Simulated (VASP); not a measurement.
# TaAl3 (P6/mmm) in VASP: further runs

The runs below take TaAl3 through single point, relaxation of cell and atoms, with PBE.

Everything below comes from runs of VASP 6.6.1. Logs are shortened: lines on timing, memory, paths and dates and some standing lists are left out, and cuts for length are marked.

## (1) The cell of the first run

The structure is hexagonal, space group P6/mmm (No. 191). The conventional cell has a = 4.157 Å, b = 4.157 Å, c = 4.387 Å, α = 90.00°, β = 90.00°, γ = 120.00°. Ta (site symmetry 6/mmm) has 8 Al at 2.19 to 2.40 Å within 2.9 Å. Al (site symmetry 6/mmm) has 2 Ta at 2.19 Å within 2.9 Å. Al (site symmetry -6m2) has 3 Ta at 2.40 Å and 9 Al at 2.40 to 3.25 Å within 3.3 Å.

The cell was generated, and may not be a known phase.

## (2) Single point, PBE

INCAR

```
SYSTEM = TaAl3
ALGO = Normal
EDIFF = 1E-6
ENCUT = 500
GGA = PE
GGA_COMPAT = .FALSE.
ISIF = 2
ISMEAR = 0
LASPH = .TRUE.
LCHARG = .FALSE.
LREAL = .FALSE.
LWAVE = .FALSE.
NBANDS = 18
NELM = 120
PREC = Accurate
SIGMA = 0.1
```

KPOINTS

```
k-points
0
G
  6 6 4
  0 0 0
```

POSCAR

```
TaAl3
1.0
    4.1568807700      0.0000000000      0.0000000000
   -2.0784403800      3.5999643500      0.0000000000
    0.0000000000      0.0000000000      4.3871562600
Ta Al
1 3
Direct
    0.0000000000      0.0000000000      0.0000000000
    0.0000000000      0.0000000000      0.5000000000
    0.3333333300      0.6666666700      0.0000000000
    0.6666666700      0.3333333300      0.0000000000
```

Potentials or basis: VASP PAW PBE potentials, release 64 (Ta_pv, Al).

On the command line:

```console
cat potpaw_PBE.64/Ta_pv/POTCAR potpaw_PBE.64/Al/POTCAR > POTCAR
mpirun -np 1 vasp_std > vasp.out
```

OUTCAR:

```text
SYSTEM = TaAl3
   EDIFF = 1E-6
   ENCUT = 500
   GGA = PE
   ISIF = 2
   ISMEAR = 0
   LASPH = .TRUE.
   LREAL = .FALSE.
   NELM = 120
   PREC = Accurate

 ion  position               nearest neighbor table
   1  0.000  0.000  0.000-   2 2.19   2 2.19   4 2.40   3 2.40   3 2.40   4 2.40   4 2.40   3 2.40

   2  0.000  0.000  0.500-   1 2.19   1 2.19   4 3.25   3 3.25   3 3.25   4 3.25   3 3.25   3 3.25
                             4 3.25   4 3.25   4 3.25   4 3.25   3 3.25   3 3.25
   3  0.333  0.667  0.000-   1 2.40   4 2.40   4 2.40   1 2.40   1 2.40   4 2.40   2 3.25   2 3.25
                             2 3.25   2 3.25   2 3.25   2 3.25
   4  0.667  0.333  0.000-   1 2.40   3 2.40   3 2.40   1 2.40   1 2.40   3 2.40   2 3.25   2 3.25
                             2 3.25   2 3.25   2 3.25   2 3.25

  LATTYP: Found a hexagonal cell.
 ALAT       =     4.1568807700
 C/A-ratio  =     1.0553962220

  Lattice vectors:

 A1 = (   4.1568807700,   0.0000000000,   0.0000000000)
 A2 = (  -2.0784403800,   3.5999643500,   0.0000000000)
 A3 = (   0.0000000000,   0.0000000000,   4.3871562600)

Analysis of symmetry for initial positions (statically):
=====================================================================
 Subroutine PRICEL returns:
 Original cell was already a primitive cell.

 Routine SETGRP: Setting up the symmetry group for a
 hexagonal supercell.

 Subroutine GETGRP returns: Found 24 space group operations
 (whereof 24 operations were pure point group operations)
 out of a pool of 24 trial point group operations.

The static configuration has the point symmetry D_6h.

Analysis of symmetry for dynamics (positions and initial velocities):
=====================================================================
 Subroutine PRICEL returns:
 Original cell was already a primitive cell.

 Routine SETGRP: Setting up the symmetry group for a
 hexagonal supercell.

 Subroutine GETGRP returns: Found 24 space group operations
 (whereof 24 operations were pure point group operations)
 out of a pool of 24 trial point group operations.

The dynamic configuration has the point symmetry D_6h.

 Subroutine INISYM returns: Found 24 space group operations
[... 90 lines left out ...]
   ICHARG =      2    charge: 1-file 2-atom 10-const
   ISPIN  =      1    spin polarized calculation?
   LNONCOLLINEAR =      F non collinear calculations
   LSORBIT =      F    spin-orbit coupling
   LASPH  =      T    aspherical Exc in radial PAW
   ENCUT  =  500.0 eV  36.75 Ry    6.06 a.u.   7.58  7.58  8.00*2*pi/ulx,y,z
   NELM   =    120;   NELMIN=  2; NELMDL= -5     # of ELM steps
   EDIFF  = 0.1E-05   stopping-criterion for ELM
   LREAL  =      F    real-space projection
   EDIFFG = 0.1E-04   stopping-criterion for IOM
   NSW    =      0    number of steps for IOM
   IBRION =     -1    ionic relax: 0-MD 1-quasi-New 2-CG
   NFREE  =      0    steps in history (QN), initial steepest desc. (CG)
   ISIF   =      2    stress and relaxation
   ISYM   =      2    0-nonsym 1-usesym 2-fastsym
   POTIM  = 0.5000    time-step for ionic-motion
   TEBEG  =    0.0;   TEEND  =   0.0 temperature during run
   PSTRESS=    0.0 pullay stress
   NELECT =      20.0000    total number of electrons
   NUPDOWN=      -1.0000    fix difference up-down
   EMIN   =  10.00;   EMAX   =-10.00  energy-range for DOS
   EFERMI =   0.00;   METHOD = LEGACY
   ISMEAR =     0;   SIGMA  =   0.10  broadening in eV -4-tet -1-fermi 0-gaus
   EFERMI_NEDOS =   21; number of points for ismear=-14 and -15
   IALGO  =     38    algorithm
   IMIX   =      4    mixing-type and parameters
     AMIX     =   0.40;   BMIX     =  1.00
     AMIX_MAG =   1.60;   BMIX_MAG =  1.00
  volume/ion in A,a.u.               =      16.41       110.76
  Fermi-wavevector in a.u.,A,eV,Ry     =   1.101544  2.081616 16.509300  1.213399
  Thomas-Fermi vector in A             =   2.237973
   LORBIT       =      0    0 simple, 1 ext, 2 COOP (PROOUT), +10 PAW based schemes
   GGA     = PE    functional components
   LHFCALC =     F    Hartree Fock is set to
   AEXX    =    0.0000 exact exchange contribution
   IVDW    =     0    specifies the selected vdW correction
   LEPSILON=     F    determine dielectric tensor
   LRPA    =     F    only Hartree local field effects (RPA)
 non-spin polarized calculation
 Gauss-broadening in eV      SIGMA  =   0.10
  energy-cutoff  :      500.00
  volume of cell :       65.65
 maximum number of plane-waves:      1690
   NGX = 15   NGY = 15   NGZ = 15

 number of electron      20.0000000 magnetization

 Free energy of the ion-electron system (eV)
  ---------------------------------------------------
  ext. energy  EPLUGINS =         0.00000000
  ---------------------------------------------------
  free energy    TOTEN  =       -16.43272291 eV

  energy without entropy =      -16.42146530  energy(sigma->0) =      -16.42709411

 E-fermi :   6.6412     XC(G=0): -10.5470

 val. band max:        6.5740407440   @ k =   0.3333   0.0000   0.2500
 cond. band min:       6.6950857031   @ k =   0.5000   0.0000   0.0000
 fundamental gap:      0.1210449590
 Fermi energy:         6.6412127447

 k-point     1 :       0.0000    0.0000    0.0000
  band No.  band energies     occupation
      1     -26.1294      2.00000
      2     -26.1294      2.00000
      3     -26.1066      2.00000
      4      -3.2593      2.00000
      5       2.1491      2.00000
      6       3.2215      2.00000
[... 418 lines left out ...]
      5       1.4307      2.00000
      6       2.3385      2.00000
[... 10 lines left out ...]
     17      14.7387      0.00000
     18      15.3929      0.00000

------------------------ aborting loop because EDIFF is reached ----------------------------------------

  FORCE on cell =-STRESS in cart. coord.  units (eV):
  Direction    XX          YY          ZZ          XY          YZ          ZX
  --------------------------------------------------------------------------------------
  -------------------------------------------------------------------------------------
  Total       21.4960281     21.4960281     22.0734694      0.0000000      0.0000000      0.0000000
  in kB      524.5899095    524.5899103    538.6818090      0.0000007      0.0000000      0.0000000
  external PRESSURE =     529.2872096 kB  Pullay stress =       0.0000000 kB

 VOLUME and BASIS-vectors are now :
 -----------------------------------------------------------------------------
  energy-cutoff  :      500.00
  volume of cell :       65.65
      direct lattice vectors                 reciprocal lattice vectors
     4.156880770  0.000000000  0.000000000     0.240564995  0.138890264  0.000000000
    -2.078440380  3.599964350  0.000000000     0.000000000  0.277780529  0.000000000
     0.000000000  0.000000000  4.387156260     0.000000000  0.000000000  0.227938086

 POSITION                                       TOTAL-FORCE (eV/Angst)
 -----------------------------------------------------------------------------------
      0.00000      0.00000      0.00000         0.000000      0.000000      0.000000
      0.00000      0.00000      2.19358         0.000000      0.000000      0.000000
     -0.00000      2.39998      0.00000        -0.000000      0.000000      0.000000
      2.07844      1.19999      0.00000         0.000000      0.000000      0.000000
 -----------------------------------------------------------------------------------
    total drift:                                0.000000     -0.000000     -0.000000

  FREE ENERGIE OF THE ION-ELECTRON SYSTEM (eV)
  ---------------------------------------------------
  free  energy   TOTEN  =       -16.4327229148 eV

  energy  without entropy=      -16.4214653048  energy(sigma->0) =      -16.42709411
```

stdout:

```text
POSCAR found type information on POSCAR TaAl
 POSCAR found :  2 types and       4 ions
 scaLAPACK will be used
 LDA part: xc-table for (Slater+PW92), standard interpolation
 POSCAR, INCAR and KPOINTS ok, starting setup
 FFT: planning ... GRIDC
 FFT: planning ... GRID_SOFT
 FFT: planning ... GRID
 WAVECAR not read
 entering main loop
```

Run time: 40 s. Hardware: 1 thread of Intel Xeon 8259CL, shared host; peak memory 0.18 GiB.

Results:

```
Free energy            : -16.4327 eV
Pressure               : 52.9 GPa
Band gap on the k mesh : zero (bands 10 and 11 overlap by 1.23 eV)
```

Stress tensor (GPa, compression positive):
```
52.46  0.00  0.00
 0.00 52.46  0.00
 0.00  0.00 53.87
```

Caveat: the cell stands under pressure; spin-orbit coupling is left out, which moves the levels of the heavy elements.

## (3) Single point, PBE

This run uses another cell than the first one, of 24.84 Å³/atom.

INCAR

```
SYSTEM = TaAl3
ALGO     = Normal         ! electronic algorithm
EDIFF    = 1E-6           ! SCF threshold, eV
ENCUT    = 500            ! plane-wave cutoff, eV
GGA      = PE             ! functional
GGA_COMPAT= .FALSE.      
ISIF     = 2              ! what is computed and relaxed
ISMEAR   = 0              ! smearing method
LASPH    = .TRUE.         ! aspherical terms in the spheres
LCHARG   = .FALSE.        ! write CHGCAR
LREAL    = .FALSE.        ! projectors in reciprocal space
LWAVE    = .FALSE.        ! write WAVECAR
NBANDS   = 18             ! bands
NELM     = 120            ! most SCF steps
PREC     = Accurate       ! precision mode
SIGMA    = 0.1            ! smearing width, eV
```

KPOINTS is that of step 2.

POSCAR

```
TaAl3
1.0
    4.6854290145     -0.0000000033      0.0000000000
   -2.3427145044      4.0577005558      0.0000000000
    0.0000000000      0.0000000000      5.2253841770
Ta Al
1 3
Direct
    0.0000000000      0.0000000000      0.0000000000
    0.0000000000      0.0000000000      0.5000000000
    0.3333333333      0.6666666667      0.0000000000
    0.6666666667      0.3333333333      0.0000000000
```

Potentials or basis: VASP PAW PBE potentials, release 64 (Ta_pv, Al).

On the command line:

```console
cat potpaw_PBE.64/Ta_pv/POTCAR potpaw_PBE.64/Al/POTCAR > POTCAR
mpirun -np 1 vasp_std > vasp.out
```

Run time: 51 s. Hardware: 1 thread of Intel Xeon 8259CL, shared host; peak memory 0.22 GiB.

Results (log left out):

| Quantity | Value |
| --- | --- |
| Free energy | -20.4864 eV |
| Pressure | 0.0 GPa |
| Band gap on the k mesh | zero (bands 10 and 11 overlap by 1.23 eV) |

Levels at points of the mesh, in eV from the Fermi level:
```csv
k point,band 8,band 9,band 10,band 11,band 12,band 13
"(0.00, 0.00, 0.00)",-1.51,0.77,0.77,1.37,1.44,1.44
"(0.50, 0.00, 0.00)",-1.26,-1.05,0.10,0.40,0.49,1.39
"(0.00, 0.00, 0.50)",-1.29,0.06,0.06,1.60,2.13,2.43
"(0.50, 0.00, 0.50)",-1.97,-1.00,-0.52,-0.46,0.12,2.17
```

Caveat: spin-orbit coupling is left out, which moves the levels of the heavy elements.

## (4) Relaxation of cell and atoms, PBE

INCAR

```
PREC     = Accurate       # precision mode
ENCUT    = 500            # plane-wave cutoff, eV
EDIFF    = 1E-7           # SCF threshold, eV
ISMEAR   = 0              # smearing method
SIGMA    = 0.1            # smearing width, eV
LREAL    = F              # projectors in reciprocal space
LASPH    = T              # aspherical terms in the spheres
NELM     = 120            # most SCF steps
ALGO     = Normal         # electronic algorithm
ISIF     = 3              # what is computed and relaxed
LWAVE    = F              # write WAVECAR
LCHARG   = F              # write CHGCAR
GGA      = PE             # functional
IBRION   = 2              # ionic algorithm
NSW      = 90             # ionic steps
EDIFFG   = -0.04          # ionic threshold
GGA_COMPAT= F            
NELMIN   = 4
```

KPOINTS

```
Automatic mesh
0
Gamma
  6 6 4
```

POSCAR

```
TaAl3
1.0
    4.1568807700      0.0000000000      0.0000000000
   -2.0784403800      3.5999643500      0.0000000000
    0.0000000000      0.0000000000      4.3871562600
Ta Al
1 3
Direct
    0.0000000000      0.0000000000      0.0000000000
    0.0000000000      0.0000000000      0.5000000000
    0.3333333300      0.6666666700      0.0000000000
    0.6666666700      0.3333333300      0.0000000000
```

On the command line:

```console
cat potpaw_PBE.64/Ta_pv/POTCAR potpaw_PBE.64/Al/POTCAR > POTCAR
mpirun -np 1 vasp_std > vasp.out
```

Wall time 2.5 min (1 thread of Intel Xeon 8259CL, shared host); peak memory 0.18 GiB.

It converged, with:

```
Free energy                           : -20.4799 eV
Relaxed volume                        : 24.87 Å³/atom
Relaxed cell                          : a = 4.689 Å, b = 4.689 Å, c = 5.227 Å, α = 90.00°, β = 90.00°, γ = 120.00°
Space group after relaxing (to 0.1 Å) : P6/mmm (No. 191)
Energy gained by relaxing             : 1011.8 meV/atom
Ionic steps                           : 7
Pressure after relaxing               : -0.1 GPa
Band gap on the k mesh                : zero (bands 10 and 11 overlap by 1.23 eV)
```

Stress tensor (GPa, compression positive):
```
-0.17  0.00  0.00
 0.00 -0.17  0.00
 0.00  0.00 -0.06
```

The path:
| step | energy change (eV) | largest force (eV/Å) | pressure (GPa) | volume (Å³) |
| --- | --- | --- | --- | --- |
| 1 | 0.0000 | 0.0000 | 52.93 | 65.65 |
| 2 | -2.5852 | 0.0000 | -10.15 | 131.83 |
| 3 | -3.9533 | 0.0000 | -0.16 | 98.62 |
| 4 | -3.9528 | 0.0000 | 0.32 | 97.87 |
| 5 | -4.0439 | 0.0000 | 0.57 | 98.65 |
| 6 | -4.0462 | 0.0000 | 0.48 | 98.56 |
| 7 | -4.0472 | 0.0000 | -0.13 | 99.50 |

Final structure:
```
Ta Al
1.0
     4.68854    0.00000    0.00000
    -2.34427    4.06039    0.00000
     0.00000    0.00000    5.22657
Ta Al
1 3
Direct
  0.00000 0.00000 0.00000
  0.00000 0.00000 0.50000
  0.33333 0.66667 0.00000
  0.66667 0.33333 0.00000
```

Levels at points of the mesh, in eV from the Fermi level:
| k point | band 6 | band 7 | band 8 | band 9 | band 10 | band 11 | band 12 | band 13 | band 14 |
| --- | --- | --- | --- | --- | --- | --- | --- | --- | --- |
| (0.00, 0.00, 0.00) | -2.50 | -2.50 | -1.50 | 0.77 | 0.77 | 1.35 | 1.44 | 1.44 | 2.86 |
| (0.50, 0.00, 0.00) | -3.73 | -1.33 | -1.26 | -1.05 | 0.10 | 0.40 | 0.49 | 1.40 | 3.52 |
| (0.00, 0.00, 0.50) | -2.45 | -2.45 | -1.29 | 0.06 | 0.06 | 1.59 | 2.12 | 2.43 | 2.43 |
| (0.50, 0.00, 0.50) | -3.50 | -2.56 | -1.97 | -1.00 | -0.52 | -0.46 | 0.12 | 2.16 | 3.56 |

Caveat: the volume moved by over 15 % at a fixed basis, so the end points are rough; spin-orbit coupling is left out, which moves the levels of the heavy elements.

## (5) The runs side by side

```tsv
task	cell	gap on the mesh (eV)	pressure (GPa)
single point	a = 4.157, b = 4.157, c = 4.387 Å, angles 90.0, 90.0, 120.0°, 4 atoms	none	52.9
single point	a = 4.685, b = 4.685, c = 5.225 Å, angles 90.0, 90.0, 120.0°, 4 atoms	none	0.0
relaxation of cell and atoms	relaxed from a = 4.157, b = 4.157, c = 4.387 Å, angles 90.0, 90.0, 120.0°, 4 atoms	none	-0.1
```

Alike in all rows: level PBE; potentials or basis VASP PAW PBE potentials, release 64 (Ta_pv, Al); no spin polarisation; k mesh 6 × 6 × 4; cutoff (eV) 500; smearing gaussian 0.1 eV.

Caveats: spin-orbit coupling is left out, which moves the levels of the heavy elements; the cell stands under pressure (at least some runs); the volume moved by over 15 % at a fixed basis, so the end points are rough (at least some runs).

Absolute energies hang on the potentials; compare differences alone.

The gap in the log of VASP goes by the Fermi energy; the results here count the filled bands.